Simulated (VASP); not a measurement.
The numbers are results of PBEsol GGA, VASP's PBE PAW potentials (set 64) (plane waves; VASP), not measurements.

VASP ran on this input.

### INCAR
```
SYSTEM=PtTe2
PREC=Accurate; ENCUT=400; LREAL=.FALSE.
LASPH=.TRUE.
EDIFF=1E-6; NELM=100; ALGO=Normal
LMAXMIX=6
ISMEAR=1; SIGMA=0.1
GGA=PS
IBRION=2; NSW=60; ISIF=3
EDIFFG=-0.01
LWAVE=.FALSE.; LCHARG=.FALSE.
```

KPOINTS:
```
kpoints
0
gamma
 10 10 7
```

POSCAR:
```
PtTe2
1
    2.0150000000    -3.4900820000     0.0000000000
    2.0150000000     3.4900820000     0.0000000000
    0.0000000000     0.0000000000     5.2200000000
Te Pt
2 1
Direct
  0.3333330000   0.6666670000   0.2540000000
  0.6666670000   0.3333330000   0.7460000000
  0.0000000000   0.0000000000   0.0000000000
```

POTCAR, in this order: Te Pt (PBE.64 set). Program: vasp_std.

The resulting files:

**OUTCAR**
```
 ion  position               nearest neighbor table
   1  0.333  0.667  0.254-   3 2.68   3 2.68   3 2.68   2 3.47   2 3.47   2 3.47   2 3.53   2 3.53
                             2 3.53
   2  0.667  0.333  0.746-   3 2.68   3 2.68   3 2.68   1 3.47   1 3.47   1 3.47   1 3.53   1 3.53
                             1 3.53
   3  0.000  0.000  0.000-   1 2.68   2 2.68   2 2.68   1 2.68   2 2.68   1 2.68
  LATTYP: Found a hexagonal cell.
 ALAT       =     4.0299996733
 C/A-ratio  =     1.2952854648
 Subroutine PRICEL returns:
 Original cell was already a primitive cell.
 Subroutine GETGRP returns: Found 12 space group operations
The static configuration has the point symmetry D_3d.
The dynamic configuration has the point symmetry D_3d.
 Subroutine INISYM returns: Found 12 space group operations
 Subroutine IBZKPT returns following result:
 Found     80 irreducible k-points:

 Following reciprocal coordinates:
            Coordinates               Weight
  0.000000  0.000000  0.000000      1.000000
  0.100000  0.000000  0.000000      6.000000
  0.200000  0.000000  0.000000      6.000000
  0.300000  0.000000  0.000000      6.000000
  0.400000  0.000000  0.000000      6.000000
  0.500000  0.000000  0.000000      3.000000
  0.100000  0.100000  0.000000      6.000000
  0.200000  0.100000  0.000000     12.000000
  0.300000  0.100000  0.000000     12.000000
  0.400000  0.100000  0.000000     12.000000
  0.200000  0.200000  0.000000      6.000000
  0.300000  0.200000  0.000000     12.000000
  0.400000  0.200000  0.000000      6.000000
  0.300000  0.300000  0.000000      6.000000
  0.000000  0.000000  0.142857      2.000000
  0.100000  0.000000  0.142857      6.000000
  0.000000  0.100000  0.142857      6.000000
  0.200000  0.000000  0.142857      6.000000
  0.000000  0.200000  0.142857      6.000000
  0.300000  0.000000  0.142857      6.000000
...
```

File OSZICAR:
```
       N       E                     dE             d eps       ncg     rms          rms(c)
DAV:   1     0.886696297448E+02    0.88670E+02   -0.80235E+03  2472   0.996E+02
DAV:   2    -0.122360654795E+02   -0.10091E+03   -0.98998E+02  3093   0.194E+02
DAV:   3    -0.156842160976E+02   -0.34482E+01   -0.34280E+01  2911   0.389E+01
DAV:   4    -0.157288289584E+02   -0.44613E-01   -0.44602E-01  3407   0.475E+00
DAV:   5    -0.157292068411E+02   -0.37788E-03   -0.37788E-03  2988   0.343E-01    0.140E+01
DAV:   6    -0.153978554484E+02    0.33135E+00   -0.27794E+00  2470   0.155E+01    0.938E+00
DAV:   7    -0.152801963508E+02    0.11766E+00   -0.65181E-01  2449   0.831E+00    0.388E+00
DAV:   8    -0.152486978659E+02    0.31498E-01   -0.72828E-02  2645   0.236E+00    0.103E+00
DAV:   9    -0.152463341896E+02    0.23637E-02   -0.10575E-02  2694   0.943E-01    0.441E-01
DAV:  10    -0.152463682427E+02   -0.34053E-04   -0.12790E-03  2757   0.280E-01    0.887E-02
DAV:  11    -0.152463346926E+02    0.33550E-04   -0.17165E-04  2750   0.121E-01    0.428E-02
DAV:  12    -0.152463333203E+02    0.13724E-05   -0.14065E-05  2778   0.268E-02    0.295E-02
DAV:  13    -0.152463327113E+02    0.60896E-06   -0.22982E-06  2037   0.114E-02
   1 F= -.15246333E+02 E0= -.15246604E+02  d E =-.152463E+02
       N       E                     dE             d eps       ncg     rms          rms(c)
DAV:   1    -0.153687968323E+02   -0.12246E+00   -0.26005E+00  2540   0.139E+01    0.239E+00
DAV:   2    -0.152726758547E+02    0.96121E-01   -0.71813E-01  2505   0.872E+00    0.159E+00
DAV:   3    -0.152460252607E+02    0.26651E-01   -0.84193E-02  2526   0.297E+00    0.736E-01
DAV:   4    -0.152421502144E+02    0.38750E-02   -0.11928E-02  2610   0.601E-01    0.337E-01
DAV:   5    -0.152410522238E+02    0.10980E-02   -0.39876E-03  2680   0.468E-01    0.352E-01
DAV:   6    -0.152411072244E+02   -0.55001E-04   -0.53478E-04  2603   0.223E-01    0.172E-01
DAV:   7    -0.152410655914E+02    0.41633E-04   -0.76205E-05  2617   0.892E-02    0.904E-02
DAV:   8    -0.152410584103E+02    0.71812E-05   -0.29497E-05  2547   0.380E-02    0.353E-02
DAV:   9    -0.152410584452E+02   -0.34907E-07   -0.11443E-06  1396   0.740E-03
   2 F= -.15241058E+02 E0= -.15241360E+02  d E =0.527427E-02
       N       E                     dE             d eps       ncg     rms          rms(c)
DAV:   1    -0.152963457713E+02   -0.55287E-01   -0.89543E-01  2540   0.815E+00    0.143E+00
DAV:   2    -0.152637842609E+02    0.32562E-01   -0.26365E-01  2484   0.509E+00    0.901E-01
DAV:   3    -0.152540938565E+02    0.96904E-02   -0.29769E-02  2491   0.180E+00    0.357E-01
DAV:   4    -0.152528054048E+02    0.12885E-02   -0.48160E-03  2652   0.386E-01    0.136E-01
DAV:   5    -0.152524433245E+02    0.36208E-03   -0.12350E-03  2680   0.279E-01    0.181E-01
DAV:   6    -0.152524672561E+02   -0.23932E-04   -0.10778E-04  2708   0.930E-02    0.104E-01
DAV:   7    -0.152524564487E+02    0.10807E-04   -0.23089E-05  2568   0.471E-02    0.523E-02
DAV:   8    -0.152524548473E+02    0.16014E-05   -0.64476E-06  2645   0.177E-02    0.156E-02
DAV:   9    -0.152524544941E+02    0.35314E-06   -0.68767E-07  1242   0.670E-03
   3 F= -.15252454E+02 E0= -.15252732E+02  d E =-.612178E-02
       N       E                     dE             d eps       ncg     rms          rms(c)
DAV:   1    -0.152594467964E+02   -0.69919E-02   -0.15793E-01  2407   0.297E+00    0.424E-01
DAV:   2    -0.152567246513E+02    0.27221E-02   -0.24211E-02  2484   0.155E+00    0.261E-01
DAV:   3    -0.152559620986E+02    0.76255E-03   -0.21367E-03  2799   0.483E-01    0.786E-02
DAV:   4    -0.152558434373E+02    0.11866E-03   -0.53183E-04  2575   0.126E-01    0.459E-02
DAV:   5    -0.152558234699E+02    0.19967E-04   -0.95140E-05  2743   0.746E-02    0.699E-02
DAV:   6    -0.152558272525E+02   -0.37826E-05   -0.84686E-06  2653   0.255E-02    0.354E-02
DAV:   7    -0.152558252860E+02    0.19666E-05   -0.32610E-06  2078   0.178E-02    0.167E-02
DAV:   8    -0.152558249933E+02    0.29264E-06   -0.95101E-07  1228   0.622E-03
   4 F= -.15255825E+02 E0= -.15256148E+02  d E =-.337050E-02
       N       E                     dE             d eps       ncg     rms          rms(c)
DAV:   1    -0.152894133596E+02   -0.33588E-01   -0.13413E+00  2421   0.865E+00    0.121E+00
DAV:   2    -0.152669994643E+02    0.22414E-01   -0.20277E-01  2484   0.446E+00    0.757E-01
DAV:   3    -0.152604726322E+02    0.65268E-02   -0.17860E-02  2792   0.141E+00    0.218E-01
DAV:   4    -0.152594627748E+02    0.10099E-02   -0.49041E-03  2540   0.379E-01    0.155E-01
DAV:   5    -0.152593239045E+02    0.13887E-03   -0.66484E-04  2792   0.204E-01    0.218E-01
DAV:   6    -0.152593561410E+02   -0.32236E-04   -0.58314E-05  2730   0.642E-02    0.111E-01
DAV:   7    -0.152593395212E+02    0.16620E-04   -0.29789E-05  2526   0.522E-02    0.463E-02
DAV:   8    -0.152593380684E+02    0.14528E-05   -0.76250E-06  2610   0.167E-02    0.817E-03
DAV:   9    -0.152593378293E+02    0.23915E-06   -0.62636E-07  1270   0.730E-03
   5 F= -.15259338E+02 E0= -.15259443E+02  d E =-.688334E-02
       N       E                     dE             d eps       ncg     rms          rms(c)
DAV:   1    -0.152602127084E+02   -0.87464E-03   -0.34331E-02  2421   0.139E+00    0.192E-01
DAV:   2    -0.152596467557E+02    0.56595E-03   -0.50289E-03  2491   0.711E-01    0.123E-01
DAV:   3    -0.152594869571E+02    0.15980E-03   -0.44468E-04  2813   0.219E-01    0.379E-02
DAV:   4    -0.152594593868E+02    0.27570E-04   -0.11149E-04  2526   0.571E-02    0.237E-02
DAV:   5    -0.152594547055E+02    0.46814E-05   -0.20260E-05  2799   0.339E-02    0.341E-02
DAV:   6    -0.152594555374E+02   -0.83198E-06   -0.19585E-06  1707   0.129E-02
   6 F= -.15259456E+02 E0= -.15259627E+02  d E =-.700104E-02
       N       E                     dE             d eps       ncg     rms          rms(c)
DAV:   1    -0.152630329308E+02   -0.35782E-02   -0.14430E-01  2428   0.275E+00    0.390E-01
DAV:   2    -0.152609189065E+02    0.21140E-02   -0.11755E-02  2589   0.102E+00    0.220E-01
DAV:   3    -0.152604439112E+02    0.47500E-03   -0.11547E-03  2694   0.343E-01    0.744E-02
DAV:   4    -0.152602955398E+02    0.14837E-03   -0.56481E-04  2778   0.153E-01    0.678E-02
DAV:   5    -0.152602949017E+02    0.63809E-06   -0.32876E-05  2778   0.446E-02    0.575E-02
DAV:   6    -0.152602945602E+02    0.34153E-06   -0.57398E-06  2610   0.227E-02
   7 F= -.15260295E+02 E0= -.15260423E+02  d E =-.839023E-03
       N       E                     dE             d eps       ncg     rms          rms(c)
DAV:   1    -0.152632993107E+02   -0.30044E-02   -0.14572E-01  2421   0.276E+00    0.384E-01
DAV:   2    -0.152611447593E+02    0.21546E-02   -0.12228E-02  2568   0.104E+00    0.230E-01
DAV:   3    -0.152606562486E+02    0.48851E-03   -0.11994E-03  2680   0.350E-01    0.770E-02
DAV:   4    -0.152605055258E+02    0.15072E-03   -0.57955E-04  2771   0.154E-01    0.693E-02
DAV:   5    -0.152605046172E+02    0.90860E-06   -0.34110E-05  2778   0.458E-02    0.595E-02
DAV:   6    -0.152605043727E+02    0.24454E-06   -0.56928E-06  2596   0.224E-02
   8 F= -.15260504E+02 E0= -.15260596E+02  d E =-.104884E-02
       N       E                     dE             d eps       ncg     rms          rms(c)
DAV:   1    -0.152605571208E+02   -0.52504E-04   -0.22770E-03  2421   0.349E-01    0.536E-02
DAV:   2    -0.152605237727E+02    0.33348E-04   -0.17973E-04  2610   0.127E-01    0.251E-02
DAV:   3    -0.152605163278E+02    0.74449E-05   -0.18328E-05  2659   0.428E-02    0.847E-03
DAV:   4    -0.152605138798E+02    0.24480E-05   -0.86025E-06  2764   0.190E-02    0.759E-03
DAV:   5    -0.152605138478E+02    0.32024E-07   -0.43335E-07  1228   0.522E-03
   9 F= -.15260514E+02 E0= -.15260610E+02  d E =-.105831E-02
```

**OUTCAR**
```
------------------------ aborting loop because EDIFF is reached ----------------------------------------
  FORCE on cell =-STRESS in cart. coord.  units (eV):
  Direction    XX          YY          ZZ          XY          YZ          ZX
  --------------------------------------------------------------------------------------
  Total       -0.0092345     -0.0092345     -0.0023869     -0.0000000      0.0000000      0.0000000
  in kB       -0.2032209     -0.2032209     -0.0525275     -0.0000000      0.0000000      0.0000000
  external PRESSURE =      -0.1529898 kB  Pullay stress =       0.0000000 kB
  volume of cell :       72.80
      direct lattice vectors                 reciprocal lattice vectors
     2.021293391 -3.500982469 -0.000000000     0.247366366 -0.142817053 -0.000000000
     2.021293391  3.500982469  0.000000000     0.247366366  0.142817053  0.000000000
     0.000000000 -0.000000000  5.144061557     0.000000000 -0.000000000  0.194398918
  FREE ENERGIE OF THE ION-ELECTRON SYSTEM (eV)
  ---------------------------------------------------
  free  energy   TOTEN  =       -15.2605138478 eV

  energy  without entropy=      -15.2608016280  energy(sigma->0) =      -15.26060977

 reached required accuracy - stopping structural energy minimisation
```
(Selected blocks of OUTCAR.)

CONTCAR:
```
PtTe2
   1.00000000000000
     2.0212933908763997   -3.5009824692975173   -0.0000000000000000
     2.0212933908763997    3.5009824692975173    0.0000000000000000
     0.0000000000000000   -0.0000000000000000    5.1440615565600414
  Te              Pt
     2     1
Direct
     0.3333330000000032    0.6666669999999968    0.2619297852281282
     0.6666669999999968    0.3333330000000032    0.7380702147718716
     0.0000000000000000    0.0000000000000000    0.0000000000000000
```

The compound is PtTe2 in the 1T layered structure. This run relaxes it. Symmetry was kept, so distortions that lower it aren't found.
